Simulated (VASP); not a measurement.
# ScCu (Pm-3m) in VASP: a series of runs, part 2 of 4

VASP 6.6.1. Earlier steps stand in the parts before.

**3. Single point, PBEsol**

This run uses another cell than the first one, of 17.21 Å³/atom, 1.020 times its volume.

Contents of INCAR:

```
PREC = Accurate
ENCUT = 520
EDIFF = 1E-6
ISMEAR = 0
SIGMA = 0.05
LREAL = F
LASPH = T
NELM = 60
ALGO = Normal
ISIF = 2
LWAVE = F
LCHARG = F
GGA = PS
NBANDS = 18
```

Contents of KPOINTS:

```
Automatic mesh
0
Gamma
  10 10 10
```

Contents of POSCAR:

```
ScCu
1.0
    3.2528349603      0.0000000000      0.0000000000
    0.0000000000      3.2528349603      0.0000000000
    0.0000000000      0.0000000000      3.2528349603
Sc Cu
1 1
Direct
    0.0000000000      0.0000000000      0.0000000000
    0.5000000000      0.5000000000      0.5000000000
```

Potentials or basis: VASP PAW PBE potentials, release 64 (Sc_sv, Cu).

Launch:

```sh
> cat potpaw_PBE.64/Sc_sv/POTCAR potpaw_PBE.64/Cu/POTCAR > POTCAR
> mpirun -np 1 vasp_std > vasp.out
```

OUTCAR:

```text
PREC = Accurate
   ENCUT = 520
   EDIFF = 1E-6
   ISMEAR = 0
   LREAL = F
   LASPH = T
   NELM = 60
   ISIF = 2
   GGA = PS

 ion  position               nearest neighbor table
   1  0.000  0.000  0.000-   2 2.82   2 2.82   2 2.82   2 2.82   2 2.82   2 2.82   2 2.82   2 2.82

   2  0.500  0.500  0.500-   1 2.82   1 2.82   1 2.82   1 2.82   1 2.82   1 2.82   1 2.82   1 2.82

  LATTYP: Found a simple cubic cell.
 ALAT       =     3.2528349603

  Lattice vectors:

 A1 = (   3.2528349603,   0.0000000000,   0.0000000000)
 A2 = (   0.0000000000,   3.2528349603,   0.0000000000)
 A3 = (   0.0000000000,   0.0000000000,   3.2528349603)

Analysis of symmetry for initial positions (statically):
=====================================================================
 Subroutine PRICEL returns:
 Original cell was already a primitive cell.

 Routine SETGRP: Setting up the symmetry group for a
 simple cubic supercell.

 Subroutine GETGRP returns: Found 48 space group operations
 (whereof 48 operations were pure point group operations)
 out of a pool of 48 trial point group operations.

The static configuration has the point symmetry O_h .

Analysis of symmetry for dynamics (positions and initial velocities):
=====================================================================
 Subroutine PRICEL returns:
 Original cell was already a primitive cell.

 Routine SETGRP: Setting up the symmetry group for a
 simple cubic supercell.

 Subroutine GETGRP returns: Found 48 space group operations
 (whereof 48 operations were pure point group operations)
 out of a pool of 48 trial point group operations.

The dynamic configuration has the point symmetry O_h .

 Subroutine INISYM returns: Found 48 space group operations
 (whereof 48 operations are pure point group operations),
 and found     1 'primitive' translations

[... 103 lines left out ...]
   TEBEG  =    0.0;   TEEND  =   0.0 temperature during run
   PSTRESS=    0.0 pullay stress
   NELECT =      22.0000    total number of electrons
   NUPDOWN=      -1.0000    fix difference up-down
   EMIN   =  10.00;   EMAX   =-10.00  energy-range for DOS
   EFERMI =   0.00;   METHOD = LEGACY
   ISMEAR =     0;   SIGMA  =   0.05  broadening in eV -4-tet -1-fermi 0-gaus
   EFERMI_NEDOS =   21; number of points for ismear=-14 and -15
   IALGO  =     38    algorithm
   IMIX   =      4    mixing-type and parameters
     AMIX     =   0.40;   BMIX     =  1.00
     AMIX_MAG =   1.60;   BMIX_MAG =  1.00
  volume/ion in A,a.u.               =      17.21       116.13
  Fermi-wavevector in a.u.,A,eV,Ry     =   1.410221  2.664930 27.058204  1.988722
  Thomas-Fermi vector in A             =   2.532197
   LORBIT       =      0    0 simple, 1 ext, 2 COOP (PROOUT), +10 PAW based schemes
   GGA     = PS    functional components
   LHFCALC =     F    Hartree Fock is set to
   AEXX    =    0.0000 exact exchange contribution
   IVDW    =     0    specifies the selected vdW correction
   LEPSILON=     F    determine dielectric tensor
   LRPA    =     F    only Hartree local field effects (RPA)
 non-spin polarized calculation
 Gauss-broadening in eV      SIGMA  =   0.05
  energy-cutoff  :      520.00
  volume of cell :       34.42
 maximum number of plane-waves:       952
   NGX = 13   NGY = 13   NGZ = 13

 number of electron      21.9999976 magnetization

 Free energy of the ion-electron system (eV)
  ---------------------------------------------------
  ext. energy  EPLUGINS =         0.00000000
  ---------------------------------------------------
  free energy    TOTEN  =       -11.42493908 eV

  energy without entropy =      -11.42383337  energy(sigma->0) =      -11.42438623

 E-fermi :   5.3741     XC(G=0): -11.2728

 val. band max:        5.3606181211   @ k =   0.3000   0.3000   0.3000
 cond. band min:       5.4415248059   @ k =   0.3000   0.2000   0.2000
 fundamental gap:      0.0809066848
 Fermi energy:         5.3741359205

 k-point     1 :       0.0000    0.0000    0.0000
  band No.  band energies     occupation
      1     -44.0748      2.00000
      2     -22.6810      2.00000
      3     -22.6810      2.00000
      4     -22.6810      2.00000
      5      -1.7067      2.00000
      6       1.5634      2.00000
[... 481 lines left out ...]
      5      -0.0621      2.00000
      6       1.8687      2.00000
[... 10 lines left out ...]
     17      13.9266      0.00000
     18      14.1343      0.00000

 [... further k-points ...]
[... 5 lines left out ...]
  --------------------------------------------------------------------------------------
  -------------------------------------------------------------------------------------
  Total       -0.6796009     -0.6796009     -0.6796009     -0.0000000      0.0000000      0.0000000
  in kB      -31.6357706    -31.6357706    -31.6357706     -0.0000000      0.0000000      0.0000000
  external PRESSURE =     -31.6357706 kB  Pullay stress =       0.0000000 kB

 VOLUME and BASIS-vectors are now :
 -----------------------------------------------------------------------------
  energy-cutoff  :      520.00
  volume of cell :       34.42
      direct lattice vectors                 reciprocal lattice vectors
     3.252834960  0.000000000  0.000000000     0.307424143  0.000000000  0.000000000
     0.000000000  3.252834960  0.000000000     0.000000000  0.307424143  0.000000000
     0.000000000  0.000000000  3.252834960     0.000000000  0.000000000  0.307424143

 POSITION                                       TOTAL-FORCE (eV/Angst)
 -----------------------------------------------------------------------------------
      0.00000      0.00000      0.00000         0.000000      0.000000      0.000000
      1.62642      1.62642      1.62642         0.000000      0.000000      0.000000
 -----------------------------------------------------------------------------------
    total drift:                                0.000000      0.000000     -0.000000

  FREE ENERGIE OF THE ION-ELECTRON SYSTEM (eV)
  ---------------------------------------------------
  free  energy   TOTEN  =       -11.4249390777 eV

  energy  without entropy=      -11.4238333749  energy(sigma->0) =      -11.42438623
```

stdout:

```text
POSCAR found type information on POSCAR ScCu
 POSCAR found :  2 types and       2 ions
 scaLAPACK will be used
 -----------------------------------------------------------------------------
|                                                                             |
|                                                                             |
|     You enforced a specific xc type in the INCAR file but a different       |
|     I HOPE YOU KNOW WHAT YOU ARE DOING!                                     |
|                                                                             |
 -----------------------------------------------------------------------------

 LDA part: xc-table for (Slater+PW92), standard interpolation
 POSCAR, INCAR and KPOINTS ok, starting setup
 FFT: planning ... GRIDC
 FFT: planning ... GRID_SOFT
 FFT: planning ... GRID
 WAVECAR not read
 entering main loop
```

Wall time 14 s (1 thread of Intel Xeon Platinum 8488C (Sapphire Rapids), shared host); peak memory 0.16 GiB.

Results:

| Quantity | Value |
| --- | --- |
| Free energy | -11.4249 eV |
| Pressure | -3.2 GPa |
| Band gap on the k mesh | none (metal or under the smearing width) |

Caveat: the PAW data sets were made with another functional, which shifts forces and pressure a little.

(Part 2 of 4 ends here.)
